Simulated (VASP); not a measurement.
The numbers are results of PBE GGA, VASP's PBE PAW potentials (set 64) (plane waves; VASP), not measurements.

The input files of a VASP run:

POSCAR:
```
WS2 monolayer
3.1863080
  1.0000000921   0.0000000000   0.0000000000
 -0.5000000460   0.8660254798   0.0000000000
  0.0000000000   0.0000000000   6.7964629585
W S
1 2
Cartesian
  0.5000005461   0.2886748712   3.3982314792
 -0.0000005000   0.5773506085   3.8912713315
 -0.0000005000   0.5773506085   2.9051916270
```

KPOINTS:
```
Automatic mesh
0
Gamma
12 12 1
0 0 0
```

**INCAR**
```
ALGO=Normal
EDIFF=1E-6
ENCUT=400
GGA=PE
ISMEAR=0
LASPH=.TRUE.
LCHARG=.FALSE.
LMAXMIX=6
LORBIT=11
LREAL=.FALSE.
LVHAR=.TRUE.
LWAVE=.TRUE.
NELM=100
NELMIN=4
PREC=Normal
SIGMA=0.05
SYSTEM=WS2 monolayer
```

POTCAR, in this order: W_sv S (PBE.64 set). Program: vasp_std. Read from the step before: WAVECAR.

The resulting files:

### OSZICAR
```
       N       E                     dE             d eps       ncg     rms          rms(c)
DAV:   1    -0.236733148078E+02   -0.23673E+02   -0.17118E-04   606   0.164E-01    0.876E-04
DAV:   2    -0.236733147992E+02    0.86034E-08   -0.59980E-08   397   0.187E-03    0.393E-04
DAV:   3    -0.236733148015E+02   -0.22847E-08   -0.84103E-09   323   0.863E-04    0.232E-04
DAV:   4    -0.236733148042E+02   -0.27585E-08   -0.34743E-09   323   0.482E-04
   1 F= -.23673315E+02 E0= -.23673315E+02  d E =-.505141E-12
```

File OUTCAR:
```
------------------------ aborting loop because EDIFF is reached ----------------------------------------
  FORCE on cell =-STRESS in cart. coord.  units (eV):
  Direction    XX          YY          ZZ          XY          YZ          ZX
  --------------------------------------------------------------------------------------
  Total        0.0370299      0.0370299      0.0231176      0.0000000      0.0000000      0.0000000
  in kB        0.3115921      0.3115921      0.1945252      0.0000000      0.0000000      0.0000000
  external PRESSURE =       0.2725698 kB  Pullay stress =       0.0000000 kB
  volume of cell :      190.40
      direct lattice vectors                 reciprocal lattice vectors
     3.186308294  0.000000000  0.000000000     0.313842826  0.181197241  0.000000000
    -1.593154147  2.759423914  0.000000000     0.000000000  0.362394482  0.000000000
     0.000000000  0.000000000 21.655624296     0.000000000  0.000000000  0.046177380
 POSITION                                       TOTAL-FORCE (eV/Angst)
 -----------------------------------------------------------------------------------
      1.59316      0.91981     10.82781        -0.000000      0.000000     -0.000000
     -0.00000      1.83962     12.39879         0.000000     -0.000000      0.016041
     -0.00000      1.83962      9.25684         0.000000     -0.000000     -0.016041
 -----------------------------------------------------------------------------------
    total drift:                               -0.000152      0.000088      0.000000
  FREE ENERGIE OF THE ION-ELECTRON SYSTEM (eV)
  ---------------------------------------------------
  free  energy   TOTEN  =       -23.6733148042 eV

  energy  without entropy=      -23.6733148042  energy(sigma->0) =      -23.67331480

 total charge

# of ion       s       p       d       tot
------------------------------------------
    1        2.317   6.320   3.357  11.995
    2        1.358   2.359   0.000   3.717
    3        1.358   2.359   0.000   3.717
--------------------------------------------------
tot          5.034  11.038   3.357  19.429
```
(Selected blocks of OUTCAR.)

The cell is a sheet with vacuum, built from WS2 (2H layered).
